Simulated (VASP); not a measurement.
Data:

```
F4Ge
1.0
   -2.65600     2.65600     2.65600
    2.65600    -2.65600     2.65600
    2.65600     2.65600    -2.65600
Ge F
1 4
Direct
  0.00000   0.00000   0.00000
  0.00000   0.63058   0.00000
  0.36942   0.36942   0.36942
  0.63058   0.00000   0.00000
  0.00000   0.00000   0.63058
```

Level of theory: PBE GGA, VASP's PBE PAW potentials (set 64) (plane waves; VASP 6.6.1). Numerical set-up: 520 eV cut-off, 5×5×5 Γ-centred mesh, Gaussian smearing of 0.050 eV, potentials Ge_d F.

### Question
Give the stress tensor in GPa (positive for a compressed cell).

### Answer

```
4.29  0.00  0.00
0.00  4.29  0.00
0.00  0.00  4.29
```
The pressure is its mean diagonal, 4.29 GPa.

The structure comes from a computed database's GeF4 entry (I-43m); how it stands against other phases isn't given here. The cell was not relaxed at this level.
